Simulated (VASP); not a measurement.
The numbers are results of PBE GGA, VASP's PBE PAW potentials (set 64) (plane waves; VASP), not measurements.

Input for VASP

INCAR:
```
! general
SYSTEM  = FeBiO3
PREC    = Accurate
ENCUT   = 400   ! plane-wave cut-off (eV)
LREAL   = .FALSE.   ! projection in real space or not
LASPH   = .TRUE.   ! aspherical one-centre terms

! electronic loop
EDIFF   = 1E-6
NELM    = 100   ! most electronic steps
ALGO    = Normal
LMAXMIX = 4   ! l cut-off of mixed one-centre charges

! smearing
ISMEAR  = -1
SIGMA   = 0.05

! functional
GGA     = PE

! ions
ISIF    = 2

! output
LWAVE   = .FALSE.
LCHARG  = .FALSE.
```

**KPOINTS**
```
Automatic mesh
0
Gamma
3 3 3
0 0 0
```

File POSCAR:
```
FeBiO3
1
    2.7940600000     1.6131510000     4.6357400000
   -2.7940600000     1.6131510000     4.6357400000
    0.0000000000    -3.2263030000     4.6357400000
Fe Bi O
2 2 6
Direct
  0.2233400000   0.2233400000   0.2233400000
  0.7233400000   0.7233400000   0.7233400000
  0.4989330000   0.4989330000   0.4989330000
  0.9989330000   0.9989330000   0.9989330000
  0.0361500000   0.8848300000   0.4336800000
  0.4336800000   0.0361500000   0.8848300000
  0.8848300000   0.4336800000   0.0361500000
  0.9336800000   0.3848300000   0.5361500000
  0.3848300000   0.5361500000   0.9336800000
  0.5361500000   0.9336800000   0.3848300000
```

POTCAR, in this order: Fe Bi_d O (PBE.64 set). Program: vasp_std.

The run wrote:

OSZICAR:
```
       N       E                     dE             d eps       ncg     rms          rms(c)
DAV:   1     0.102417212627E+04    0.10242E+04   -0.33616E+04   588   0.171E+03
DAV:   2     0.108224794510E+03   -0.91595E+03   -0.86667E+03   621   0.516E+02
DAV:   3    -0.679607726126E+02   -0.17619E+03   -0.16813E+03   781   0.235E+02
DAV:   4    -0.795978278189E+02   -0.11637E+02   -0.11368E+02   740   0.623E+01
DAV:   5    -0.800814370782E+02   -0.48361E+00   -0.47328E+00   856   0.122E+01    0.313E+01
DAV:   6    -0.912264060247E+02   -0.11145E+02   -0.15502E+02   908   0.125E+02    0.665E+01
DAV:   7    -0.638349249376E+02    0.27391E+02   -0.54312E+01   725   0.137E+02    0.906E+00
DAV:   8    -0.644638399332E+02   -0.62891E+00   -0.14993E+01   744   0.186E+01    0.421E+00
DAV:   9    -0.644000139353E+02    0.63826E-01   -0.99789E-01   911   0.816E+00    0.236E+00
DAV:  10    -0.644362865017E+02   -0.36273E-01   -0.35652E-01   847   0.856E+00    0.205E+00
DAV:  11    -0.643913506031E+02    0.44936E-01   -0.68012E-02   823   0.391E+00    0.342E-01
DAV:  12    -0.643918280926E+02   -0.47749E-03   -0.15943E-02   904   0.943E-01    0.185E-01
DAV:  13    -0.643919498059E+02   -0.12171E-03   -0.38616E-03   864   0.754E-01    0.163E-01
DAV:  14    -0.643918376957E+02    0.11211E-03   -0.42462E-04   840   0.299E-01    0.502E-02
DAV:  15    -0.643918394890E+02   -0.17933E-05   -0.99121E-05   912   0.839E-02    0.270E-02
DAV:  16    -0.643918393432E+02    0.14586E-06   -0.59967E-06   648   0.193E-02
   1 F= -.64391839E+02 E0= -.64346937E+02  d E =-.898056E-01
```

File OUTCAR:
```
------------------------ aborting loop because EDIFF is reached ----------------------------------------
  FORCE on cell =-STRESS in cart. coord.  units (eV):
  Direction    XX          YY          ZZ          XY          YZ          ZX
  --------------------------------------------------------------------------------------
  Total       -9.8542740     -9.8542745    -10.0614418      0.0000000      0.0000007      0.0000000
  in kB     -125.9372062   -125.9372125   -128.5848025      0.0000000      0.0000092      0.0000000
  external PRESSURE =    -126.8197404 kB  Pullay stress =       0.0000000 kB
  volume of cell :      125.37
      direct lattice vectors                 reciprocal lattice vectors
     2.794060000  1.613151000  4.635740000     0.178951060  0.103317440  0.071905104
    -2.794060000  1.613151000  4.635740000    -0.178951060  0.103317440  0.071905104
     0.000000000 -3.226303000  4.635740000     0.000000000 -0.206634881  0.071905082
  FREE ENERGIE OF THE ION-ELECTRON SYSTEM (eV)
  ---------------------------------------------------
  free  energy   TOTEN  =       -64.3918393432 eV

  energy  without entropy=      -64.3020337263  energy(sigma->0) =      -64.34693653
```
(Selected blocks of OUTCAR.)

At this cut-off the stress carries a Pulay error, which pulls relaxed volumes low.

The structure comes from a computed database's FeBiO3 entry; how it stands against other phases isn't given here. The cell was not relaxed at this level. The k-mesh is coarse (spacing up to 0.46 per Å, 2π included), so the numbers may not be converged in it. The run is one of a series of settings (ISPIN removed, LDAU removed, LDAUJ removed, LDAUL removed, LDAUTYPE removed, LDAUU removed, the spin start removed against the base run), some of them coarse on purpose. The run is not spin-polarised, so no magnetic state was tried.
